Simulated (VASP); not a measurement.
Here is the system:

```
Hf
1.0
    1.60046    -2.66119     0.00000
    1.60046     2.66119     0.00000
    0.00000     0.00000     5.05871
Hf
2
Cartesian
  1.60046   0.91257   1.26468
  1.60046  -0.91257   3.79404
```

The numbers are results of PBE GGA, VASP's PBE PAW potentials (set 64) (plane waves; VASP), not measurements. Settings: 480 eV cut-off, 12×12×8 Γ-centred mesh, first-order Methfessel-Paxton smearing of 0.10 eV, potentials Hf_pv.

Question: Give the stress tensor in GPa (positive for a compressed cell).

Answer: 
```
3.15  0.00  0.00
0.00  8.04  0.00
0.00  0.00  2.61
```
The pressure is its mean diagonal, 4.60 GPa.

The compound is Hf in the hcp structure. This cell was strained or had an atom moved on purpose. Symmetry was kept, so distortions that lower it aren't found.
